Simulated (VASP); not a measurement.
Cost and result of VASP (PAW) for the band gap of LiI (rock salt). Gaps are without spin-orbit coupling. Each level names its cell: its own relaxed one, PBE's, or the starting one. A gap is the smallest over the k-mesh and a band path; hybrids may have named points in place of the path, and GW has the mesh alone. The cost counts the self-consistent run with its band path or extra points (for GW, with the PBE run and the diagonalisation ahead of it), each on the mesh and cut-off of its row, so the ratios hold those differences too. With PBE it took about 20 core-seconds. The timings are rough (shared machines, no repeats); factors under 2 mean little.

Unless said otherwise, spin-orbit coupling is left out, though it shifts the bands of the heavy elements here.

```tsv
level	k-mesh	cut-off (eV)	band gap (eV)	cost over PBE
LDA (own cell)	9×9×9	520	4.28	within a factor of 2
PBE (starting cell)	9×9×9	520	4.25	reference
SCAN (own cell)	9×9×9	520	5.03	about 5 times
B3LYP (starting cell)	6×6×6	520	5.78	about 20 times
HSEsol (starting cell)	6×6×6	520	[?]	about 20 times
```

### Question
Some entries are withheld; supply them.

### Answer

- HSEsol (starting cell), band gap (eV): 5.13

Left out are levels that failed, ran on another kind of processor or have no fit band path; at most nine are shown.

The compound is LiI in the rock salt structure.
